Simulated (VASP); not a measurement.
# LaPt5 (P6/mmm) in VASP: further runs, part 2 of 2

VASP 6.6.1. The steps go on from the part before.

**3. Single point, PBEsol**

This run uses another cell than the first one, of 18.42 Å³/atom.

The input, INCAR:

```
PREC = Accurate
ENCUT = 500
EDIFF = 1E-6
ISMEAR = 0
SIGMA = 0.1
LREAL = F
LASPH = T
NELM = 200
ALGO = Normal
ISIF = 2
LWAVE = F
LCHARG = F
GGA = PS
NBANDS = 40
GGA_COMPAT = F
LMAXMIX = 6
```

The input, KPOINTS:

```
regular mesh
0
Gamma
  6 6 4
```

The input, POSCAR:

```
LaPt5
1.0
    5.4837569019      0.0000000000      0.0000000000
   -2.7418784510      4.7490727853      0.0000000000
    0.0000000000      0.0000000000      4.2439509937
La Pt
1 5
Direct
    0.0000000000      0.0000000000      0.0000000000
    0.3333333333      0.6666666667      0.0000000000
    0.6666666667      0.3333333333      0.0000000000
    0.5000000000      0.0000000000      0.5000000000
    0.5000000000      0.5000000000      0.5000000000
    0.0000000000      0.5000000000      0.5000000000
```

Potentials or basis: VASP PAW PBE potentials, release 64 (La, Pt).

On the command line:

```console
$ cat potpaw_PBE.64/La/POTCAR potpaw_PBE.64/Pt/POTCAR > POTCAR
$ mpirun -np 1 vasp_std > vasp.out
```

OUTCAR:

```text
PREC = Accurate
   ENCUT = 500
   EDIFF = 1E-6
   ISMEAR = 0
   LREAL = F
   LASPH = T
   NELM = 200
   ISIF = 2
   GGA = PS

 ion  position               nearest neighbor table
   1  0.000  0.000  0.000-   2 3.17   3 3.17   3 3.17   2 3.17   3 3.17   2 3.17   4 3.47   4 3.47
                             4 3.47   4 3.47   5 3.47   5 3.47   5 3.47   5 3.47   6 3.47   6 3.47
   2  0.333  0.667  0.000-   6 2.65   6 2.65   4 2.65   4 2.65   5 2.65   5 2.65   3 3.17   1 3.17
                             3 3.17   1 3.17   1 3.17   3 3.17
   3  0.667  0.333  0.000-   6 2.65   6 2.65   4 2.65   4 2.65   5 2.65   5 2.65   2 3.17   1 3.17
                             2 3.17   1 3.17   1 3.17   2 3.17
   4  0.500  0.000  0.500-   2 2.65   3 2.65   2 2.65   3 2.65   6 2.74   6 2.74   5 2.74   5 2.74
                             1 3.47   1 3.47   1 3.47   1 3.47
   5  0.500  0.500  0.500-   2 2.65   3 2.65   2 2.65   3 2.65   6 2.74   6 2.74   4 2.74   4 2.74
                             1 3.47   1 3.47   1 3.47   1 3.47
   6  0.000  0.500  0.500-   2 2.65   3 2.65   2 2.65   3 2.65   5 2.74   5 2.74   4 2.74   4 2.74
                             1 3.47   1 3.47   1 3.47   1 3.47

  LATTYP: Found a hexagonal cell.
 ALAT       =     5.4837569019
 C/A-ratio  =     0.7739130435

  Lattice vectors:

 A1 = (   5.4837569019,   0.0000000000,   0.0000000000)
 A2 = (  -2.7418784510,   4.7490727853,   0.0000000000)
 A3 = (   0.0000000000,   0.0000000000,   4.2439509937)

Analysis of symmetry for initial positions (statically):
=====================================================================
 Subroutine PRICEL returns:
 Original cell was already a primitive cell.

 Routine SETGRP: Setting up the symmetry group for a
 hexagonal supercell.

 Subroutine GETGRP returns: Found 24 space group operations
 (whereof 24 operations were pure point group operations)
 out of a pool of 24 trial point group operations.

The static configuration has the point symmetry D_6h.

Analysis of symmetry for dynamics (positions and initial velocities):
=====================================================================
 Subroutine PRICEL returns:
 Original cell was already a primitive cell.

 Routine SETGRP: Setting up the symmetry group for a
 hexagonal supercell.

 Subroutine GETGRP returns: Found 24 space group operations
 (whereof 24 operations were pure point group operations)
 out of a pool of 24 trial point group operations.

The dynamic configuration has the point symmetry D_6h.

 Subroutine INISYM returns: Found 24 space group operations
 (whereof 24 operations are pure point group operations),
 and found     1 'primitive' translations

----------------------------------------------------------------------------------------

                                     Primitive cell

  volume of cell :     110.5242

  direct lattice vectors                    reciprocal lattice vectors
     5.483756902  0.000000000  0.000000000     0.182356734  0.105283710  0.000000000
    -2.741878451  4.749072785  0.000000000     0.000000000  0.210567419  0.000000000
     0.000000000  0.000000000  4.243950994     0.000000000  0.000000000  0.235629488

  length of vectors
     5.483756902  5.483756902  4.243950994     0.210567419  0.210567419  0.235629488

  position of ions in fractional coordinates (direct lattice)
     0.000000000  0.000000000  0.000000000
     0.333333333  0.666666667  0.000000000
     0.666666667  0.333333333  0.000000000
     0.500000000  0.000000000  0.500000000
[... 45 lines left out ...]
  0.333333  0.166667  0.000000     12.000000
[... 13 lines left out ...]
  0.333333  0.166667  0.500000     12.000000
  0.333333  0.333333  0.500000      2.000000
   k-points           NKPTS =     21   k-points in BZ     NKDIM =     21   number of bands    NBANDS=     40
   number of dos      NEDOS =    301   number of ions     NIONS =      6
   total plane-waves  NPLWV =  51200
   dimension x,y,z NGX =    40 NGY =   40 NGZ =   32
   dimension x,y,z NGXF=    80 NGYF=   80 NGZF=   64
   ions per type =               1   5
   NGX,Y,Z   is equivalent  to a cutoff of  12.13, 12.13, 12.54 a.u.
   NGXF,Y,Z  is equivalent  to a cutoff of  24.25, 24.25, 25.07 a.u.
 SYSTEM =  unknown system
   PREC   = accura    normal or accurate (medium, high low for compatibility)
   ISTART =      0    job   : 0-new  1-cont  2-samecut
   ICHARG =      2    charge: 1-file 2-atom 10-const
   ISPIN  =      1    spin polarized calculation?
   LNONCOLLINEAR =      F non collinear calculations
   LSORBIT =      F    spin-orbit coupling
   LASPH  =      T    aspherical Exc in radial PAW
   ENCUT  =  500.0 eV  36.75 Ry    6.06 a.u.  10.00 10.00  7.74*2*pi/ulx,y,z
   NELM   =    200;   NELMIN=  2; NELMDL= -5     # of ELM steps
   EDIFF  = 0.1E-05   stopping-criterion for ELM
   LREAL  =      F    real-space projection
   EDIFFG = 0.1E-04   stopping-criterion for IOM
   NSW    =      0    number of steps for IOM
   IBRION =     -1    ionic relax: 0-MD 1-quasi-New 2-CG
   NFREE  =      0    steps in history (QN), initial steepest desc. (CG)
   ISIF   =      2    stress and relaxation
   ISYM   =      2    0-nonsym 1-usesym 2-fastsym
   POTIM  = 0.5000    time-step for ionic-motion
   TEBEG  =    0.0;   TEEND  =   0.0 temperature during run
   PSTRESS=    0.0 pullay stress
   NELECT =      61.0000    total number of electrons
   NUPDOWN=      -1.0000    fix difference up-down
   EMIN   =  10.00;   EMAX   =-10.00  energy-range for DOS
   EFERMI =   0.00;   METHOD = LEGACY
   ISMEAR =     0;   SIGMA  =   0.10  broadening in eV -4-tet -1-fermi 0-gaus
   EFERMI_NEDOS =   21; number of points for ismear=-14 and -15
   IALGO  =     38    algorithm
   IMIX   =      4    mixing-type and parameters
     AMIX     =   0.40;   BMIX     =  1.00
     AMIX_MAG =   1.60;   BMIX_MAG =  1.00
  volume/ion in A,a.u.               =      18.42       124.31
  Fermi-wavevector in a.u.,A,eV,Ry     =   1.342865  2.537647 24.535197  1.803286
  Thomas-Fermi vector in A             =   2.470985
   LORBIT       =      0    0 simple, 1 ext, 2 COOP (PROOUT), +10 PAW based schemes
   GGA     = PS    functional components
   LHFCALC =     F    Hartree Fock is set to
   AEXX    =    0.0000 exact exchange contribution
   IVDW    =     0    specifies the selected vdW correction
   LEPSILON=     F    determine dielectric tensor
   LRPA    =     F    only Hartree local field effects (RPA)
 non-spin polarized calculation
 Gauss-broadening in eV      SIGMA  =   0.10
  energy-cutoff  :      500.00
  volume of cell :      110.52
 maximum number of plane-waves:      2826
 NGX is ok and might be reduce to    40
   NGX = 19   NGY = 19   NGZ = 15

 number of electron      61.0000010 magnetization

 Free energy of the ion-electron system (eV)
  ---------------------------------------------------
  ext. energy  EPLUGINS =         0.00000000
  ---------------------------------------------------
  free energy    TOTEN  =       -44.39469425 eV

  energy without entropy =      -44.36750283  energy(sigma->0) =      -44.38109854

 E-fermi :   9.9318     XC(G=0): -12.4254

 val. band max:        9.9308364801   @ k =   0.0000   0.0000   0.5000
 cond. band min:       9.9409660889   @ k =   0.1667   0.1667   0.5000
 fundamental gap:      0.0101296087
 Fermi energy:         9.9317747567

 k-point     1 :       0.0000    0.0000    0.0000
  band No.  band energies     occupation
      1     -22.2520      2.00000
      2      -6.0490      2.00000
      3      -6.0490      2.00000
      4      -5.9167      2.00000
      5       0.5948      2.00000
      6       3.2232      2.00000
[... 892 lines left out ...]
     39      12.6916      0.00000
     40      12.7682      0.00000

------------------------ aborting loop because EDIFF is reached ----------------------------------------

  FORCE on cell =-STRESS in cart. coord.  units (eV):
  Direction    XX          YY          ZZ          XY          YZ          ZX
  --------------------------------------------------------------------------------------
  -------------------------------------------------------------------------------------
  Total       -2.9673337     -2.9673337      5.1352381      0.0000000      0.0000000     -0.0000000
  in kB      -43.0149665    -43.0149665     74.4412716      0.0000000      0.0000000     -0.0000000
  external PRESSURE =      -3.8628871 kB  Pullay stress =       0.0000000 kB

 VOLUME and BASIS-vectors are now :
 -----------------------------------------------------------------------------
  energy-cutoff  :      500.00
  volume of cell :      110.52
      direct lattice vectors                 reciprocal lattice vectors
     5.483756902  0.000000000  0.000000000     0.182356734  0.105283710  0.000000000
    -2.741878451  4.749072785  0.000000000     0.000000000  0.210567419  0.000000000
     0.000000000  0.000000000  4.243950994     0.000000000  0.000000000  0.235629488

 POSITION                                       TOTAL-FORCE (eV/Angst)
 -----------------------------------------------------------------------------------
      0.00000      0.00000      0.00000        -0.000000      0.000000      0.000000
     -0.00000      3.16605      0.00000        -0.000000      0.000000      0.000000
      2.74188      1.58302      0.00000         0.000000     -0.000000     -0.000000
      2.74188      0.00000      2.12198        -0.000000      0.000000      0.000000
      1.37094      2.37454      2.12198        -0.000000      0.000000      0.000000
     -1.37094      2.37454      2.12198        -0.000000      0.000000      0.000000
 -----------------------------------------------------------------------------------
    total drift:                               -0.000000     -0.000000     -0.000000

  FREE ENERGIE OF THE ION-ELECTRON SYSTEM (eV)
  ---------------------------------------------------
  free  energy   TOTEN  =       -44.3946942523 eV

  energy  without entropy=      -44.3675028317  energy(sigma->0) =      -44.38109854
```

stdout:

```text
POSCAR found type information on POSCAR LaPt
 POSCAR found :  2 types and       6 ions
 scaLAPACK will be used
 -----------------------------------------------------------------------------
|                                                                             |
|                                                                             |
|     You enforced a specific xc type in the INCAR file but a different       |
|     I HOPE YOU KNOW WHAT YOU ARE DOING!                                     |
|                                                                             |
 -----------------------------------------------------------------------------

 LDA part: xc-table for (Slater+PW92), standard interpolation
 POSCAR, INCAR and KPOINTS ok, starting setup
 FFT: planning ... GRIDC
 FFT: planning ... GRID_SOFT
 FFT: planning ... GRID
 WAVECAR not read
 entering main loop
```

Run time: 2.9 min. Hardware: 1 thread of Intel Xeon (Emerald Rapids), shared host; peak memory 0.27 GiB.

What came out:

| Item | Value |
| --- | --- |
| Free energy | -44.3947 eV |
| Pressure | -0.4 GPa |
| Band gap on the k mesh | zero (an odd number of electrons rules out a gap without spin polarisation) |

Levels at points of the mesh, in eV from the Fermi level:
```
           k point  band 27  band 28  band 29  band 30  band 31  band 32  band 33  band 34
(0.00, 0.00, 0.00)    -1.06    -0.01     0.47     0.91     0.91     1.42     1.90     1.90
(0.50, 0.00, 0.00)    -1.60    -1.24    -1.23    -1.11     0.08     0.88     2.18     2.54
(0.00, 0.00, 0.50)    -0.56    -0.56     0.00     0.00     0.47     0.56     0.61     0.61
(0.50, 0.00, 0.50)    -1.43    -0.75    -0.73    -0.58    -0.12     0.52     0.96     2.18
```

Caveat: the k points lie up to 0.37 Å⁻¹ apart, too coarse for converged energies and pressures of a metal; the PAW data sets were made with another functional, which shifts forces and pressure a little; spin-orbit coupling is left out, which moves the levels of the heavy elements.
